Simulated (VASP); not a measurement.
Computed with LDA (Ceperley-Alder, Perdew-Zunger), VASP's LDA PAW potentials (set 64) (plane waves; VASP).

VASP input:

INCAR:
```
SYSTEM  =  MoS2
PREC  =  Accurate; ENCUT  =  500; LREAL  =  .False.
LASPH  =  .True.
EDIFF  =  1E-6; NELM  =  100; ALGO  =  Normal
LMAXMIX  =  4
ISMEAR  =  1; SIGMA  =  0.1
IBRION  =  2; NSW  =  40; ISIF  =  3
EDIFFG  =  -0.02; PSTRESS  =  450
LWAVE  =  .False.; LCHARG  =  .False.
```

**KPOINTS**
```
Automatic mesh
0
Gamma
12 12 3
0 0 0
```

POSCAR:
```
MoS2
1
    1.4757386357    -2.5560527967     0.0000000000
    1.4757386357     2.5560527967    -0.0000000000
    0.0000000000    -0.0000000000    10.6995894120
Mo S
2 4
Direct
  0.3333330000   0.6666670000   0.2500000000
  0.6666670000   0.3333330000   0.7500000000
  0.3333330000   0.6666670000   0.8969253694
  0.6666670000   0.3333330000   0.3969253694
  0.6666670000   0.3333330000   0.1030746306
  0.3333330000   0.6666670000   0.6030746306
```

POTCAR, in this order: Mo_sv S (LDA.64 set). Program: vasp_std.

Output of the run:

File OSZICAR:
```
...
DAV:  14    -0.474800820339E+02   -0.38056E-06   -0.82068E-06  2459   0.172E-02
   1 F= -.24808684E+02 E0= -.24808657E+02  d E =-.248087E+02
       N       E                     dE             d eps       ncg     rms          rms(c)
DAV:   1    -0.559695838375E+02   -0.84895E+01   -0.40300E+02  2517   0.175E+02    0.861E+01
DAV:   2    -0.436930762179E+02    0.12277E+02   -0.47326E+01  2541   0.591E+01    0.119E+01
DAV:   3    -0.420830559842E+02    0.16100E+01   -0.41980E+00  2448   0.130E+01    0.460E+00
DAV:   4    -0.418675463980E+02    0.21551E+00   -0.11556E+00  2678   0.799E+00    0.752E+00
DAV:   5    -0.418669788779E+02    0.56752E-03   -0.56265E-02  2806   0.164E+00    0.368E+00
DAV:   6    -0.418604787641E+02    0.65001E-02   -0.77246E-02  2715   0.161E+00    0.304E-01
DAV:   7    -0.418603343732E+02    0.14439E-03   -0.10151E-02  2885   0.734E-01    0.154E-01
DAV:   8    -0.418602455930E+02    0.88780E-04   -0.56895E-04  2817   0.154E-01    0.130E-01
DAV:   9    -0.418602493713E+02   -0.37783E-05   -0.60624E-05  2749   0.488E-02    0.445E-02
DAV:  10    -0.418602427067E+02    0.66646E-05   -0.32834E-05  2871   0.383E-02    0.179E-02
DAV:  11    -0.418602426795E+02    0.27148E-07   -0.10873E-06  1886   0.727E-03
   2 F= -.23070909E+02 E0= -.23070653E+02  d E =0.173777E+01
       N       E                     dE             d eps       ncg     rms          rms(c)
DAV:   1    -0.565505427964E+02   -0.14690E+02   -0.25881E+02  2496   0.145E+02    0.395E+01
DAV:   2    -0.498364214388E+02    0.67141E+01   -0.84853E+01  2710   0.666E+01    0.148E+01
DAV:   3    -0.469305518238E+02    0.29059E+01   -0.19498E+01  2563   0.227E+01    0.122E+01
DAV:   4    -0.468141467832E+02    0.11641E+00   -0.20907E+00  2504   0.892E+00    0.316E+00
DAV:   5    -0.467063391215E+02    0.10781E+00   -0.59471E-01  2830   0.492E+00    0.199E+00
DAV:   6    -0.467118440180E+02   -0.55049E-02   -0.50200E-02  2741   0.140E+00    0.535E-01
DAV:   7    -0.467144219206E+02   -0.25779E-02   -0.72291E-03  2780   0.432E-01    0.290E-01
DAV:   8    -0.467143341004E+02    0.87820E-04   -0.12248E-03  2806   0.209E-01    0.226E-01
DAV:   9    -0.467143522527E+02   -0.18152E-04   -0.17753E-04  2735   0.645E-02    0.712E-02
DAV:  10    -0.467143434245E+02    0.88282E-05   -0.27650E-05  2538   0.246E-02    0.590E-02
DAV:  11    -0.467143435106E+02   -0.86126E-07   -0.42237E-06  2253   0.150E-02
   3 F= -.24977624E+02 E0= -.24977809E+02  d E =-.168941E+00
       N       E                     dE             d eps       ncg     rms          rms(c)
DAV:   1    -0.466699200209E+02    0.44423E-01   -0.56053E-02  2510   0.207E+00    0.778E-01
DAV:   2    -0.466682444972E+02    0.16755E-02   -0.11289E-02  2677   0.803E-01    0.173E-01
DAV:   3    -0.466678966657E+02    0.34783E-03   -0.22617E-03  2532   0.240E-01    0.945E-02
DAV:   4    -0.466678339435E+02    0.62722E-04   -0.36877E-04  2504   0.140E-01    0.456E-02
DAV:   5    -0.466678357036E+02   -0.17600E-05   -0.42172E-05  3176   0.393E-02    0.515E-02
DAV:   6    -0.466678356873E+02    0.16225E-07   -0.24636E-05  2340   0.247E-02    0.111E-02
DAV:   7    -0.466678353159E+02    0.37148E-06   -0.37536E-06  2132   0.152E-02
   4 F= -.24978124E+02 E0= -.24978303E+02  d E =-.169440E+00
       N       E                     dE             d eps       ncg     rms          rms(c)
DAV:   1    -0.464965594827E+02    0.17128E+00   -0.90039E+00  2482   0.201E+01    0.343E+00
DAV:   2    -0.464024229123E+02    0.94137E-01   -0.64733E-01  2629   0.574E+00    0.175E+00
DAV:   3    -0.463846403733E+02    0.17783E-01   -0.43428E-02  2827   0.115E+00    0.106E+00
DAV:   4    -0.463800334894E+02    0.46069E-02   -0.22128E-02  2662   0.107E+00    0.111E+00
DAV:   5    -0.463793545416E+02    0.67895E-03   -0.72579E-03  2793   0.469E-01    0.125E-01
DAV:   6    -0.463790978048E+02    0.25674E-03   -0.21496E-03  2738   0.349E-01    0.960E-02
DAV:   7    -0.463790884087E+02    0.93961E-05   -0.12747E-04  2776   0.662E-02    0.310E-02
DAV:   8    -0.463790886384E+02   -0.22971E-06   -0.10665E-05  2501   0.188E-02    0.815E-03
DAV:   9    -0.463790886640E+02   -0.25571E-07   -0.30475E-07  1717   0.346E-03
   5 F= -.25039017E+02 E0= -.25038725E+02  d E =-.608933E-01
       N       E                     dE             d eps       ncg     rms          rms(c)
DAV:   1    -0.463767404784E+02    0.23482E-02   -0.39690E-04  2552   0.134E-01    0.233E-02
DAV:   2    -0.463767359888E+02    0.44895E-05   -0.29120E-05  2714   0.388E-02    0.118E-02
DAV:   3    -0.463767351224E+02    0.86647E-06   -0.18505E-06  1806   0.786E-03
   6 F= -.25039019E+02 E0= -.25038720E+02  d E =-.608949E-01
       N       E                     dE             d eps       ncg     rms          rms(c)
DAV:   1    -0.463195145682E+02    0.57221E-01   -0.18172E+00  2473   0.973E+00    0.186E+00
DAV:   2    -0.462915630684E+02    0.27951E-01   -0.32175E-01  2702   0.366E+00    0.123E+00
DAV:   3    -0.462819629217E+02    0.96001E-02   -0.35324E-02  2787   0.116E+00    0.323E-01
DAV:   4    -0.462800310547E+02    0.19319E-02   -0.79549E-03  2802   0.518E-01    0.144E-01
DAV:   5    -0.462799456021E+02    0.85453E-04   -0.55748E-04  2872   0.162E-01    0.122E-01
DAV:   6    -0.462799524391E+02   -0.68370E-05   -0.11244E-04  2736   0.538E-02    0.493E-02
DAV:   7    -0.462799362079E+02    0.16231E-04   -0.56250E-05  2798   0.416E-02    0.107E-02
DAV:   8    -0.462799359914E+02    0.21643E-06   -0.36037E-06  2397   0.108E-02
   7 F= -.25046553E+02 E0= -.25046389E+02  d E =-.753391E-02
       N       E                     dE             d eps       ncg     rms          rms(c)
DAV:   1    -0.462766662014E+02    0.32700E-02   -0.18274E-03  2501   0.310E-01    0.591E-02
DAV:   2    -0.462766379960E+02    0.28205E-04   -0.33215E-04  2760   0.118E-01    0.395E-02
DAV:   3    -0.462766283103E+02    0.96857E-05   -0.35586E-05  2802   0.366E-02    0.106E-02
DAV:   4    -0.462766263219E+02    0.19884E-05   -0.81246E-06  2733   0.167E-02    0.473E-03
DAV:   5    -0.462766262509E+02    0.70974E-07   -0.42695E-07  1409   0.485E-03
   8 F= -.25046559E+02 E0= -.25046412E+02  d E =-.754034E-02
       N       E                     dE             d eps       ncg     rms          rms(c)
DAV:   1    -0.464053421053E+02   -0.12872E+00   -0.56387E-01  2398   0.597E+00    0.220E+00
DAV:   2    -0.463957922444E+02    0.95499E-02   -0.62009E-02  2775   0.183E+00    0.414E-01
DAV:   3    -0.463937581710E+02    0.20341E-02   -0.18565E-02  2596   0.669E-01    0.405E-01
DAV:   4    -0.463930216560E+02    0.73652E-03   -0.35366E-03  2733   0.417E-01    0.685E-02
DAV:   5    -0.463930132852E+02    0.83709E-05   -0.59253E-04  3068   0.141E-01    0.989E-02
DAV:   6    -0.463930125902E+02    0.69494E-06   -0.60272E-05  2734   0.466E-02    0.480E-02
DAV:   7    -0.463930143303E+02   -0.17401E-05   -0.26744E-05  2657   0.327E-02    0.164E-02
DAV:   8    -0.463930139703E+02    0.36003E-06   -0.24306E-06  2060   0.795E-03
   9 F= -.25043963E+02 E0= -.25043864E+02  d E =0.259587E-02
       N       E                     dE             d eps       ncg     rms          rms(c)
DAV:   1    -0.463160295717E+02    0.76985E-01   -0.29743E-01  2398   0.433E+00    0.163E+00
DAV:   2    -0.463109756521E+02    0.50539E-02   -0.31998E-02  2760   0.132E+00    0.292E-01
DAV:   3    -0.463099041738E+02    0.10715E-02   -0.90607E-03  2596   0.471E-01    0.283E-01
DAV:   4    -0.463095500274E+02    0.35415E-03   -0.17103E-03  2696   0.291E-01    0.515E-02
DAV:   5    -0.463095451401E+02    0.48874E-05   -0.29426E-04  3075   0.101E-01    0.746E-02
DAV:   6    -0.463095442830E+02    0.85710E-06   -0.34175E-05  2719   0.341E-02    0.347E-02
DAV:   7    -0.463095450114E+02   -0.72848E-06   -0.13671E-05  2685   0.240E-02    0.119E-02
DAV:   8    -0.463095448238E+02    0.18759E-06   -0.10578E-06  1592   0.566E-03
  10 F= -.25046990E+02 E0= -.25046858E+02  d E =-.430429E-03
```

File OUTCAR:
```
------------------------ aborting loop because EDIFF is reached ----------------------------------------
  FORCE on cell =-STRESS in cart. coord.  units (eV):
  Direction    XX          YY          ZZ          XY          YZ          ZX
  --------------------------------------------------------------------------------------
  Total       21.2222751     21.2222243     21.2950524      0.0000000      0.0000000      0.0000000
  in kB      449.1475126    449.1464355    450.6877680      0.0000000      0.0000000      0.0000000
  external PRESSURE =      -0.3394280 kB  Pullay stress =     450.0000000 kB
  volume of cell :       75.70
      direct lattice vectors                 reciprocal lattice vectors
     1.445187724 -2.503135563 -0.000000000     0.345975815 -0.199749469 -0.000000000
     1.445187724  2.503135563  0.000000000     0.345975815  0.199749469  0.000000000
     0.000000000 -0.000000000 10.463449784     0.000000000 -0.000000000  0.095570775
 POSITION                                       TOTAL-FORCE (eV/Angst)
 -----------------------------------------------------------------------------------
      1.44519      0.83438      2.61586        -0.000000     -0.000000      0.000000
      1.44519     -0.83438      7.84759         0.000000      0.000000      0.000000
      1.44519      0.83438      9.42801         0.000000      0.000000      0.009199
      1.44519     -0.83438      4.19629        -0.000000      0.000000      0.009199
      1.44519     -0.83438      1.03544         0.000000     -0.000000     -0.009199
      1.44519      0.83438      6.26716        -0.000000      0.000000     -0.009199
 -----------------------------------------------------------------------------------
    total drift:                                0.000000      0.001383     -0.000031
  FREE ENERGIE OF THE ION-ELECTRON SYSTEM (eV)
  ---------------------------------------------------
  free  energy   TOTEN  =       -46.3095448238 eV

  energy  without entropy=      -46.3091491828  energy(sigma->0) =      -46.30941294
  enthalpy is  TOTEN    =       -25.0469895398 eV   P V=       21.2625552841

 reached required accuracy - stopping structural energy minimisation
```
(Selected blocks of OUTCAR.)

**CONTCAR**
```
MoS2
   1.00000000000000
     1.4451877241103050   -2.5031355633210985   -0.0000000000000000
     1.4451877241103050    2.5031355633210985    0.0000000000000000
     0.0000000000000000   -0.0000000000000000   10.4634497840133527
  Mo              S
     2     4
Direct
     0.3333330000000032    0.6666669999999968    0.2500000000000000
     0.6666669999999968    0.3333330000000032    0.7500000000000000
     0.3333330000000032    0.6666669999999968    0.9010423933035009
     0.6666669999999968    0.3333330000000032    0.4010423933035008
     0.6666669999999968    0.3333330000000032    0.0989576066964992
     0.3333330000000032    0.6666669999999968    0.5989576066964991
```

**OUTCAR**
```
 val. band max:       12.9233710509   @ k =   0.3333   0.2500   0.0000

 cond. band min:      12.9792505412   @ k =   0.0833  -0.0000   0.3333


 Fermi energy:        12.9677536377

 k-point     1 :       0.0000    0.0000    0.0000
  band No.  band energies     occupation
      1     -48.2398      2.00000
      2     -48.2398      2.00000
      3     -22.8535      2.00000
      4     -22.8500      2.00000
      5     -22.1569      2.00000
      6     -22.1569      2.00000
      7     -22.1569      2.00000
      8     -22.1569      2.00000
      9      -4.7660      2.00000
     10      -3.7940      2.00000
     11      -2.7645      2.00000
     12      -0.8803      2.00000
     13       3.5785      2.00000
     14       6.6355      2.00000
     15       7.2699      2.00000
     16       9.3274      2.00000
     17       9.3274      2.00000
     18       9.4065      2.00000
     19       9.4065      2.00000
     20      10.2377      2.00000
     21      10.6027      2.00000
     22      10.6028      2.00000
     23      10.9920      2.00000
     24      10.9921      2.00000
     25      13.3316     -0.00000
     26      13.6246     -0.00000
     27      14.7726     -0.00000
     28      14.7726     -0.00000
     29      15.2227      0.00000
     30      15.2228      0.00000
     31      15.3892      0.00000

 k-point     2 :       0.0833   -0.0000    0.0000
  band No.  band energies     occupation
      1     -48.2309      2.00000
      2     -48.2309      2.00000
      3     -22.8388      2.00000
      4     -22.8354      2.00000
      5     -22.2267      2.00000
      6     -22.2267      2.00000
      7     -22.1721      2.00000
      8     -22.1721      2.00000
      9      -4.6153      2.00000
     10      -3.6927      2.00000
     11      -2.6125      2.00000
     12      -0.8471      2.00000
     13       3.7508      2.00000
     14       6.8038      2.00000
     15       7.0697      2.00000
     16       8.9790      2.00000
     17       9.1127      2.00000
...
```

Energy and stress use the plane-wave basis of the starting cell.

The compound is MoS2 in the 2H layered structure. This run relaxes it under an external pressure of 45 GPa. Symmetry was kept, so distortions that lower it aren't found.
